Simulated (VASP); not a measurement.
Computed with HSE06 screened hybrid, VASP's PBE PAW potentials (set 64) (plane waves; VASP).

VASP input:

File KPOINTS:
```
Automatic mesh
0
Gamma
2 2 2
0 0 0
```

POSCAR:
```
YAl3
1
    4.2400300000     0.0000000000     0.0000000000
    0.0000000000     4.2400300000     0.0000000000
    0.0000000000     0.0000000000     4.2400300000
Y Al
1 3
Direct
  0.0000000000   0.0000000000   0.0000000000
  0.0000000000   0.5000000000   0.5000000000
  0.5000000000   0.0000000000   0.5000000000
  0.5000000000   0.5000000000   0.0000000000
```

INCAR:
```
SYSTEM = YAl3
PREC = Accurate
ENCUT = 400
EDIFF = 1E-6
NELM = 100
ALGO = Normal
LREAL = .FALSE.
LASPH = .TRUE.
ISMEAR = 1
SIGMA = 0.1
GGA = PE
LMAXMIX = 4
LWAVE = .FALSE.
LCHARG = .FALSE.
ISIF = 2
HFSCREEN = 0.2
AEXX = 0.25
LHFCALC = .TRUE.
PRECFOCK = Fast
ISYM = 3
```

POTCAR, in this order: Y_sv Al (PBE.64 set). Program: vasp_std.

What VASP printed:

OSZICAR:
```
       N       E                     dE             d eps       ncg     rms          rms(c)
DAV:   1    -0.100113408788E+04   -0.10011E+04   -0.81435E+03   112   0.104E+03
DAV:   2    -0.105328354926E+04   -0.52149E+02   -0.51132E+02   136   0.180E+02
DAV:   3    -0.105544967195E+04   -0.21661E+01   -0.21095E+01   192   0.270E+01
DAV:   4    -0.105548416800E+04   -0.34496E-01   -0.34494E-01   126   0.355E+00
DAV:   5    -0.211986355188E+02    0.10343E+04   -0.43783E+00   128   0.179E+01    0.379E+01
DAV:   6    -0.208928915914E+02    0.30574E+00   -0.25397E-01   138   0.379E+00    0.224E+01
DAV:   7    -0.207846864358E+02    0.10821E+00   -0.16219E-01   134   0.254E+00    0.133E+01
DAV:   8    -0.207584590580E+02    0.26227E-01   -0.44996E-02   154   0.129E+00    0.802E+00
DAV:   9    -0.207505991530E+02    0.78599E-02   -0.89859E-03   168   0.527E-01    0.464E+00
DAV:  10    -0.207480079373E+02    0.25912E-02   -0.22338E-03   150   0.254E-01    0.269E+00
DAV:  11    -0.207471648834E+02    0.84305E-03   -0.69744E-04   158   0.145E-01    0.154E+00
DAV:  12    -0.207468791871E+02    0.28570E-03   -0.15804E-04   158   0.776E-02    0.893E-01
DAV:  13    -0.207467798258E+02    0.99361E-04   -0.44970E-05   158   0.462E-02    0.518E-01
DAV:  14    -0.207467444246E+02    0.35401E-04   -0.14450E-05   158   0.282E-02    0.302E-01
DAV:  15    -0.207467329907E+02    0.11434E-04   -0.49627E-06   144   0.174E-02    0.177E-01
DAV:  16    -0.207467303895E+02    0.26012E-05   -0.17764E-06   114   0.107E-02    0.104E-01
DAV:  17    -0.207467295039E+02    0.88562E-06   -0.61616E-07    80   0.665E-03
   1 F= -.20746730E+02 E0= -.20743618E+02  d E =-.933397E-02
```

OUTCAR:
```
------------------------ aborting loop because EDIFF is reached ----------------------------------------
  FORCE on cell =-STRESS in cart. coord.  units (eV):
  Direction    XX          YY          ZZ          XY          YZ          ZX
  --------------------------------------------------------------------------------------
  Total        1.3451957      1.3451957      1.3451957     -0.0000000     -0.0000000      0.0000000
  in kB       28.2741306     28.2741306     28.2741306     -0.0000000     -0.0000000      0.0000000
  external PRESSURE =      28.2741306 kB  Pullay stress =       0.0000000 kB
  volume of cell :       76.23
      direct lattice vectors                 reciprocal lattice vectors
     4.240030000  0.000000000  0.000000000     0.235847388  0.000000000  0.000000000
     0.000000000  4.240030000  0.000000000     0.000000000  0.235847388  0.000000000
     0.000000000  0.000000000  4.240030000     0.000000000  0.000000000  0.235847388
 POSITION                                       TOTAL-FORCE (eV/Angst)
 -----------------------------------------------------------------------------------
      0.00000      0.00000      0.00000         0.000000      0.000000      0.000000
      0.00000      2.12001      2.12001         0.000000      0.000000      0.000000
      2.12001      0.00000      2.12001         0.000000      0.000000      0.000000
      2.12001      2.12001      0.00000         0.000000      0.000000      0.000000
 -----------------------------------------------------------------------------------
    total drift:                                0.000006     -0.000008     -0.000009
  FREE ENERGIE OF THE ION-ELECTRON SYSTEM (eV)
  ---------------------------------------------------
  free  energy   TOTEN  =       -20.7467295039 eV

  energy  without entropy=      -20.7373955291  energy(sigma->0) =      -20.74361818

  exchange ACFDT corr.  =         0.00000000  see jH, gK, PRB 81, 115126
```
(Selected blocks of OUTCAR.)

OUTCAR:
```
 val. band max:        6.5658470600   @ k =   0.5000   0.0000   0.0000

 cond. band min:       7.7406887861   @ k =   0.5000   0.5000   0.0000


 Fermi energy:         6.5859872081

 k-point     1 :       0.0000    0.0000    0.0000
  band No.  band energies     occupation
      1     -38.4739      2.00000
      2     -17.2839      2.00000
      3     -17.2839      2.00000
      4     -17.2839      2.00000
      5      -4.3093      2.00000
      6       3.1997      2.00000
      7       3.1997      2.00000
      8       4.6041      2.00000
      9       4.6041      2.00000
     10       4.6041      2.00000
     11       8.6165      0.00000
     12       8.7028      0.00000
     13       8.7028      0.00000
     14       8.7028      0.00000

 k-point     2 :       0.5000    0.0000    0.0000
  band No.  band energies     occupation
      1     -38.4698      2.00000
      2     -17.4157      2.00000
      3     -17.2689      2.00000
      4     -17.2689      2.00000
      5      -2.1393      2.00000
      6      -1.4409      2.00000
      7       4.3373      2.00000
      8       4.3373      2.00000
      9       4.6574      2.00000
     10       6.5658      1.33333
     11       7.9325     -0.00000
     12       7.9325     -0.00000
     13       8.4473     -0.00000
     14       9.2746      0.00000

 k-point     3 :       0.5000    0.5000    0.0000
  band No.  band energies     occupation
      1     -38.4652      2.00000
      2     -17.3963      2.00000
      3     -17.3963      2.00000
      4     -17.2533      2.00000
      5      -1.0302      2.00000
      6       0.5638      2.00000
      7       0.5638      2.00000
      8       1.9013      2.00000
      9       5.7053      2.00000
     10       5.7053      2.00000
     11       7.7407     -0.00000
     12       8.2870     -0.00000
     13       9.9458      0.00000
     14       9.9466      0.00000

 k-point     4 :       0.5000    0.5000    0.5000
  band No.  band energies     occupation
...
```

The structure comes from a computed database's YAl3 entry (Pm-3m); how it stands against other phases isn't given here. The cell was not relaxed at this level. The k-mesh is coarse (spacing up to 0.74 per Å, 2π included), so the numbers may not be converged in it. The printed "val. band max" and "cond. band min" don't mark a real gap: band 10 is partly filled at the second k-point, and bands cross the Fermi level between the few k-points sampled. This is a metal.
